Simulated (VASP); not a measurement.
A convergence study with VASP on NaBr (space group no. 225 when undisturbed): a few settings are varied, all else stays as given below, so the limit is that of these other settings. One atom is moved off its site, so that forces are finite.

```
NaBr
1.0
    0.00000     2.97008     2.97008
    2.97008     0.00000     2.97008
    2.97008     2.97008     0.00000
Na Br
1 1
Direct
  0.00842   0.00842   0.99158
  0.50000   0.50000   0.50000
```

These are PBE GGA, VASP's PBE PAW potentials (set 64) (plane waves; VASP) values and carry that method's errors. The last row used: 300 eV cut-off, 7×7×7 Γ-centred mesh, Fermi-Dirac smearing of 0.020 eV, potentials Na_pv Br.

| setting | pressure (GPa) | irreducible k-points |
|---|---|---|
| NBANDS = 7 | 1.03 | 40 |
| NBANDS = 8 | 1.05 | 40 |
| NBANDS = 9 | 1.05 | 40 |
| NBANDS = 10 | 1.05 | 40 |
| NBANDS = 11 | 1.05 | 40 |
| NBANDS = 13 | 1.05 | 40 |
| NBANDS = 17 | 1.03 | 40 |
| NBANDS = 23 | 1.03 | 40 |
| NBANDS = 39 | 1.03 | 40 |

VASP warned of too few bands at NBANDS = 7, since every band is then filled. NaBr is an insulator, so empty bands add nothing to its ground-state pressure, and the small differences between rows are numerical scatter from the iterative solution.

Left out are rungs that failed or repeat a setting and relaxations that didn't move; long series are thinned to 24 rows.

The structure is a typed NaBr crystal (space group no. 225). The cell was not relaxed at this level, it is distorted from the ideal structure.
